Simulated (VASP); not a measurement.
Given:

```
CELL_PARAMETERS angstrom
      4.59885     0.00000     0.00000
     -2.29942     3.98272     0.00000
      0.00000     0.00000     7.13155
ATOMIC_POSITIONS crystal
  Pb 0.00000 0.00000 0.00000
  I  0.33333 0.66667 0.26191
  I  0.66667 0.33333 0.73809
```

These are SCAN meta-GGA, VASP's PBE PAW potentials (set 64) (plane waves; VASP 6.6.1) values and carry that method's errors. Run with 400 eV cut-off, 7×7×4 Γ-centred mesh, Gaussian smearing of 0.010 eV, potentials Pb_d I.

### Question
Predict the energy per atom (σ→0).

### Answer

- energy per atom (σ→0): -50.366 eV/atom

Only differences to runs with the same potentials and settings are physical.

The structure comes from a measured PbI2 entry (P-3m1) of the Crystallography Open Database, whose conditions weren't checked. It was relaxed first.
